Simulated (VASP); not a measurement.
Calculation: PBE GGA with D3 dispersion (Becke-Johnson damping), VASP's PBE PAW potentials (set 64) (plane waves; VASP).

The input files of a VASP run:

KPOINTS:
```
Automatic mesh
0
gamma
 12 12 1
0 0 0
```

**POSCAR**
```
Bi2Se3, 1 layers
1
    4.1400000000     0.0000000000     0.0000000000
   -2.0700000000     3.5853450000     0.0000000000
    0.0000000000     0.0000000000    22.9499730000
Bi Se
2 3
Direct
  0.3333330000   0.6666670000   0.4155570000
  0.0000000000   0.0000000000   0.5844430000
  0.0000000000   0.0000000000   0.3485840000
  0.6666670000   0.3333330000   0.5000000000
  0.3333330000   0.6666670000   0.6514160000
```

### INCAR
```
# general
SYSTEM   =  Bi2Se3, 1 layers
PREC     =  Normal
ENCUT    =  400   # plane-wave cut-off (eV)
LREAL    =  .FALSE.
LASPH    =  .TRUE.   # aspherical one-centre terms
SYMPREC  =  1E-4

# electronic loop
EDIFF    =  1E-5
NELM     =  100
NELMIN   =  4
ALGO     =  Normal
LMAXMIX  =  4

# smearing
ISMEAR   =  0
SIGMA    =  0.05

# functional
GGA      =  PE   # PBE
IVDW     =  12   # D3, Becke-Johnson

# ions
IBRION   =  2   # conjugate gradients
NSW      =  60
ISIF     =  4   # ions and shape, fixed volume
EDIFFG   =  -0.03

# output
LWAVE    =  .TRUE.
LCHARG   =  .FALSE.
```

POTCAR, in this order: Bi_d Se (PBE.64 set). Program: vasp_std.

Output of the run:

File OUTCAR:
```
 ion  position               nearest neighbor table
   1  0.333  0.667  0.416-   3 2.84   3 2.84   3 2.84   4 3.08   4 3.08   4 3.08
   2  0.000  0.000  0.584-   5 2.84   5 2.84   5 2.84   4 3.08   4 3.08   4 3.08
   3  0.000  0.000  0.349-   1 2.84   1 2.84   1 2.84
   4  0.667  0.333  0.500-   1 3.08   2 3.08   1 3.08   2 3.08   2 3.08   1 3.08
   5  0.333  0.667  0.651-   2 2.84   2 2.84   2 2.84
  LATTYP: Found a hexagonal cell.
 ALAT       =     4.1400000000
 C/A-ratio  =     5.5434717391
 Subroutine PRICEL returns:
 Original cell was already a primitive cell.
 Subroutine GETGRP returns: Found 12 space group operations
The static configuration has the point symmetry C_3v.
 The point group associated with its full space group is D_3d.
The dynamic configuration has the point symmetry C_3v.
 Subroutine INISYM returns: Found 12 space group operations
 Subroutine IBZKPT returns following result:
 Found     19 irreducible k-points:

 Following reciprocal coordinates:
            Coordinates               Weight
  0.000000  0.000000  0.000000      1.000000
  0.083333 -0.000000  0.000000      6.000000
  0.166667 -0.000000  0.000000      6.000000
  0.250000 -0.000000  0.000000      6.000000
  0.333333  0.000000  0.000000      6.000000
  0.416667  0.000000  0.000000      6.000000
  0.500000 -0.000000  0.000000      3.000000
  0.083333  0.083333  0.000000      6.000000
  0.166667  0.083333  0.000000     12.000000
  0.250000  0.083333  0.000000     12.000000
  0.333333  0.083333  0.000000     12.000000
  0.416667  0.083333  0.000000     12.000000
  0.166667  0.166667  0.000000      6.000000
  0.250000  0.166667  0.000000     12.000000
  0.333333  0.166667  0.000000     12.000000
  0.416667  0.166667  0.000000      6.000000
  0.250000  0.250000  0.000000      6.000000
  0.333333  0.250000  0.000000     12.000000
  0.333333  0.333333  0.000000      2.000000
...
```

**OSZICAR**
```
       N       E                     dE             d eps       ncg     rms          rms(c)
DAV:   1     0.379464090430E+03    0.37946E+03   -0.19309E+04  1344   0.119E+03
DAV:   2     0.195423956330E+02   -0.35992E+03   -0.35260E+03  1332   0.317E+02
DAV:   3    -0.193787027869E+02   -0.38921E+02   -0.38322E+02  1292   0.124E+02
DAV:   4    -0.209643585632E+02   -0.15857E+01   -0.15717E+01  1320   0.273E+01
DAV:   5    -0.210339265449E+02   -0.69568E-01   -0.69481E-01  1464   0.498E+00    0.509E+00
DAV:   6    -0.201794300079E+02    0.85450E+00   -0.21718E+00  1264   0.867E+00    0.321E+00
DAV:   7    -0.201824448360E+02   -0.30148E-02   -0.47411E-01  1248   0.321E+00    0.152E+00
DAV:   8    -0.201928747276E+02   -0.10430E-01   -0.80196E-02  1372   0.152E+00    0.504E-01
DAV:   9    -0.201917496702E+02    0.11251E-02   -0.92949E-03  1408   0.655E-01    0.154E-01
DAV:  10    -0.201921565293E+02   -0.40686E-03   -0.29061E-03  1196   0.244E-01    0.570E-02
DAV:  11    -0.201922834984E+02   -0.12697E-03   -0.26982E-04  1284   0.960E-02    0.336E-02
DAV:  12    -0.201923608707E+02   -0.77372E-04   -0.63022E-05  1052   0.467E-02    0.130E-02
DAV:  13    -0.201923867231E+02   -0.25852E-04   -0.18450E-05   928   0.412E-02    0.481E-03
DAV:  14    -0.201924131826E+02   -0.26459E-04   -0.33049E-06   716   0.137E-02    0.160E-03
DAV:  15    -0.201924418615E+02   -0.28679E-04   -0.18010E-06   712   0.925E-03    0.149E-03
DAV:  16    -0.201924593999E+02   -0.17538E-04   -0.83081E-07   688   0.613E-03    0.110E-03
DAV:  17    -0.201924887886E+02   -0.29389E-04   -0.17240E-06   728   0.527E-03    0.838E-04
DAV:  18    -0.201924954659E+02   -0.66772E-05   -0.43627E-07   660   0.356E-03
   1 F= -.21784576E+02 E0= -.21784576E+02  d E =-.217846E+02
       N       E                     dE             d eps       ncg     rms          rms(c)
DAV:   1    -0.201935842580E+02   -0.10955E-02   -0.24414E+00  1140   0.831E+00    0.353E-01
DAV:   2    -0.202005098966E+02   -0.69256E-02   -0.10693E-01  1544   0.269E+00    0.192E-01
DAV:   3    -0.201996939405E+02    0.81596E-03   -0.19030E-03  1592   0.329E-01    0.977E-02
DAV:   4    -0.201993917868E+02    0.30215E-03   -0.33348E-04  1548   0.181E-01    0.264E-02
DAV:   5    -0.201993741322E+02    0.17655E-04   -0.11284E-04  1416   0.829E-02    0.110E-02
DAV:   6    -0.201993785840E+02   -0.44518E-05   -0.90495E-06   704   0.333E-02
   2 F= -.21793214E+02 E0= -.21793214E+02  d E =-.863825E-02
       N       E                     dE             d eps       ncg     rms          rms(c)
DAV:   1    -0.201983361325E+02    0.10380E-02   -0.47354E-01  1136   0.364E+00    0.155E-01
DAV:   2    -0.201995980701E+02   -0.12619E-02   -0.20054E-02  1544   0.119E+00    0.837E-02
DAV:   3    -0.201994375059E+02    0.16056E-03   -0.39431E-04  1620   0.158E-01    0.423E-02
DAV:   4    -0.201993817321E+02    0.55774E-04   -0.65184E-05  1260   0.833E-02    0.113E-02
DAV:   5    -0.201993837349E+02   -0.20028E-05   -0.28755E-05   852   0.443E-02
   3 F= -.21793984E+02 E0= -.21793984E+02  d E =-.940823E-02
       N       E                     dE             d eps       ncg     rms          rms(c)
DAV:   1    -0.201994498267E+02   -0.68095E-04   -0.26257E-03  1148   0.274E-01    0.119E-02
DAV:   2    -0.201994625330E+02   -0.12706E-04   -0.10770E-04  1460   0.914E-02    0.653E-03
DAV:   3    -0.201994675878E+02   -0.50548E-05   -0.19234E-06   580   0.136E-02    0.333E-03
DAV:   4    -0.201994747019E+02   -0.71141E-05   -0.16963E-06   564   0.963E-03
   4 F= -.21794018E+02 E0= -.21794018E+02  d E =-.944222E-02
```

### OUTCAR
```
------------------------ aborting loop because EDIFF is reached ----------------------------------------
 Edisp (eV)   -1.59454
  FORCE on cell =-STRESS in cart. coord.  units (eV):
  Direction    XX          YY          ZZ          XY          YZ          ZX
  --------------------------------------------------------------------------------------
  Total      -0.11898    -0.11898     0.06253    -0.00000     0.00000    -0.00000
  in kB      -0.55958    -0.55958     0.29410    -0.00000     0.00000    -0.00000
  external pressure =       -0.28 kB  Pullay stress =        0.00 kB
  volume of cell :      340.65
      direct lattice vectors                 reciprocal lattice vectors
     4.131159148 -0.000000000  0.000000000     0.242062812  0.139755036 -0.000000000
    -2.065579574  3.577688597  0.000000000     0.000000000  0.279510073 -0.000000000
    -0.000000000  0.000000000 23.048305901     0.000000000  0.000000000  0.043387137
 POSITION                                       TOTAL-FORCE (eV/Angst)
 -----------------------------------------------------------------------------------
     -0.00000      2.38513      9.59528        -0.000000     -0.000000     -0.027683
      4.13116      0.00000     13.45303        -0.000000      0.000000      0.027683
     -2.06558      3.57769      8.01772         0.000000     -0.000000     -0.005079
      2.06558      1.19256     11.52415         0.000000      0.000000      0.000000
     -0.00000      2.38513     15.03059        -0.000000      0.000000      0.005079
 -----------------------------------------------------------------------------------
    total drift:                                0.002129     -0.001227      0.000921
  FREE ENERGIE OF THE ION-ELECTRON SYSTEM (eV)
  ---------------------------------------------------
  free  energy   TOTEN  =       -21.7940179528 eV

  energy  without entropy=      -21.7940179528  energy(sigma->0) =      -21.79401795

 reached required accuracy - stopping structural energy minimisation
```
(Selected blocks of OUTCAR.)

### CONTCAR
```
Bi2Se3, 1 layers
   1.00000000000000
     4.1311591478491572   -0.0000000000000000    0.0000000000000000
    -2.0655795739245786    3.5776885970906416    0.0000000000000000
    -0.0000000000000000    0.0000000000000000   23.0483059011756275
  Bi              Se
     2     3
Direct
     0.3333330000000032    0.6666669999999968    0.4163117093838083
     1.0000000000000000    0.0000000000000000    0.5836882906161917
     0.0000000000000000    1.0000000000000000    0.3478657608011048
     0.6666669999999968    0.3333330000000032    0.5000000000000000
     0.3333330000000032    0.6666669999999968    0.6521342391988951
```

File OUTCAR:
```
 val. band max:       -1.6566672419   @ k =   0.1667   0.0833   0.0000

 cond. band min:      -0.7392032531   @ k =   0.0000   0.0000   0.0000


 Fermi energy:        -1.3500214141

 k-point     1 :       0.0000    0.0000    0.0000
  band No.  band energies     occupation
      1     -24.2209      2.00000
      2     -24.2209      2.00000
      3     -24.2193      2.00000
      4     -24.2193      2.00000
      5     -24.2103      2.00000
      6     -24.2079      2.00000
      7     -24.1988      2.00000
      8     -24.1988      2.00000
      9     -24.1962      2.00000
     10     -24.1962      2.00000
     11     -15.4037      2.00000
     12     -14.8469      2.00000
     13     -13.7411      2.00000
     14     -10.8242      2.00000
     15      -9.6357      2.00000
     16      -3.3922      2.00000
     17      -2.9338      2.00000
     18      -2.9338      2.00000
     19      -2.6600      2.00000
     20      -2.6600      2.00000
     21      -2.3896      2.00000
     22      -2.3065      2.00000
     23      -2.3065      2.00000
     24      -2.0280      2.00000
     25      -0.7392      0.00000
     26       0.5164      0.00000
     27       0.5164      0.00000
     28       1.0266      0.00000

 k-point     2 :       0.0833   -0.0000    0.0000
  band No.  band energies     occupation
      1     -24.2217      2.00000
      2     -24.2199      2.00000
      3     -24.2191      2.00000
      4     -24.2175      2.00000
      5     -24.2093      2.00000
      6     -24.2069      2.00000
      7     -24.2000      2.00000
      8     -24.1992      2.00000
      9     -24.1972      2.00000
     10     -24.1962      2.00000
     11     -15.3411      2.00000
     12     -14.7886      2.00000
     13     -13.7087      2.00000
     14     -10.8405      2.00000
     15      -9.7316      2.00000
     16      -3.6614      2.00000
     17      -3.2948      2.00000
     18      -3.1231      2.00000
     19      -3.0114      2.00000
     20      -2.7623      2.00000
...
```

Unless said otherwise, spin-orbit coupling is left out, though it shifts the bands of the heavy elements here.

The cell is a sheet with vacuum, built from Bi2Se3 (tetradymite).
